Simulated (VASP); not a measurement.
All values below come from LDA (Ceperley-Alder, Perdew-Zunger), VASP's LDA PAW potentials (set 64) (plane waves; VASP).

A VASP calculation is set up with these files.

POSCAR:
```
GeF4
5.1217410
 -0.4999999517   0.4999999517   0.4999999517
  0.4999999517  -0.4999999517   0.4999999517
  0.4999999517   0.4999999517  -0.4999999517
Ge F
1 4
Cart
  0.0000000000   0.0000000000   0.0000000000
  0.3085311761  -0.3085311761   0.3085311761
  0.1914687756   0.1914687756   0.1914687756
 -0.3085311761   0.3085311761   0.3085311761
  0.3085311761   0.3085311761  -0.3085311761
```

**INCAR**
```
SYSTEM  =  GeF4
PREC  =  Accurate; ENCUT  =  520; LREAL  =  .False.
LASPH  =  .True.; ICHARG  =  11
EDIFF  =  1E-7; NELM  =  100; ALGO  =  Normal
LMAXMIX  =  4
ISMEAR  =  0; SIGMA  =  0.05
LWAVE  =  .False.; LCHARG  =  .False.; LORBIT  =  11
```

File KPOINTS:
```
k-points along high-symmetry lines
15
Line-mode
Reciprocal
  0.000000   0.000000   0.000000 ! GAMMA
  0.500000  -0.500000   0.500000 ! H

  0.500000  -0.500000   0.500000 ! H
  0.000000   0.000000   0.500000 ! N

  0.000000   0.000000   0.500000 ! N
  0.000000   0.000000   0.000000 ! GAMMA

  0.000000   0.000000   0.000000 ! GAMMA
  0.250000   0.250000   0.250000 ! P

  0.250000   0.250000   0.250000 ! P
  0.500000  -0.500000   0.500000 ! H

  0.250000   0.250000   0.250000 ! P
  0.000000   0.000000   0.500000 ! N
```

POTCAR, in this order: Ge_d F (LDA.64 set). Program: vasp_std. Read from the step before: CHGCAR.

Output of the run:

File OSZICAR:
```
       N       E                     dE             d eps       ncg     rms          rms(c)
DAV:   1     0.462900491493E+03    0.46290E+03   -0.23221E+04  5509   0.343E+03
DAV:   2     0.287718217717E+02   -0.43413E+03   -0.42354E+03  5375   0.837E+02
DAV:   3    -0.232546531791E+02   -0.52026E+02   -0.51825E+02  4925   0.189E+02
DAV:   4    -0.256889541760E+02   -0.24343E+01   -0.24310E+01  5635   0.456E+01
DAV:   5    -0.257385232175E+02   -0.49569E-01   -0.49541E-01  5245   0.617E+00
DAV:   6    -0.257400406474E+02   -0.15174E-02   -0.15173E-02  5912   0.104E+00
DAV:   7    -0.257400857656E+02   -0.45118E-04   -0.45117E-04  5749   0.147E-01
DAV:   8    -0.257400867950E+02   -0.10295E-05   -0.10294E-05  6043   0.198E-02
DAV:   9    -0.257400868151E+02   -0.20103E-07   -0.20133E-07  4748   0.264E-03
   1 F= -.25740087E+02 E0= -.25740087E+02  d E =-.315608E-20
```

**OUTCAR**
```
 val. band max:       -3.1439885192   @ k =   0.5000  -0.5000   0.5000

 cond. band min:       1.7276057373   @ k =   0.0000   0.0000   0.0000



 k-point     1 :       0.0000    0.0000    0.0000
  band No.  band energies     occupation
      1     -25.9967      2.00000
      2     -25.9967      2.00000
      3     -25.9967      2.00000
      4     -25.2524      2.00000
      5     -25.2524      2.00000
      6     -24.4194      2.00000
      7     -22.2825      2.00000
      8     -22.2825      2.00000
      9     -22.2825      2.00000
     10      -8.3162      2.00000
     11      -7.1804      2.00000
     12      -7.1804      2.00000
     13      -7.1804      2.00000
     14      -4.4954      2.00000
     15      -4.4954      2.00000
     16      -4.4954      2.00000
     17      -3.5769      2.00000
     18      -3.5769      2.00000
     19      -3.5769      2.00000
     20      -3.5216      2.00000
     21      -3.5216      2.00000
     22       1.7276      0.00000
     23       8.6243      0.00000
     24      10.0212      0.00000
     25      10.0212      0.00000

 k-point     2 :       0.0357   -0.0357    0.0357
  band No.  band energies     occupation
      1     -25.9965      2.00000
      2     -25.9963      2.00000
      3     -25.9963      2.00000
      4     -25.2525      2.00000
      5     -25.2524      2.00000
      6     -24.4113      2.00000
      7     -22.2868      2.00000
      8     -22.2868      2.00000
      9     -22.2851      2.00000
     10      -8.3694      2.00000
     11      -7.1664      2.00000
     12      -7.1664      2.00000
     13      -7.1246      2.00000
     14      -4.5139      2.00000
     15      -4.4821      2.00000
     16      -4.4821      2.00000
     17      -3.6419      2.00000
     18      -3.5795      2.00000
     19      -3.5795      2.00000
     20      -3.5112      2.00000
     21      -3.5036      2.00000
     22       1.7714      0.00000
     23       8.6258      0.00000
     24       9.9809      0.00000
...
```

The density is held fixed in this step, so its total energy and stress have no physical meaning.

The structure comes from a computed database's GeF4 entry (I-43m); how it stands against other phases isn't given here. It was relaxed first, which changed the volume by -10 %.
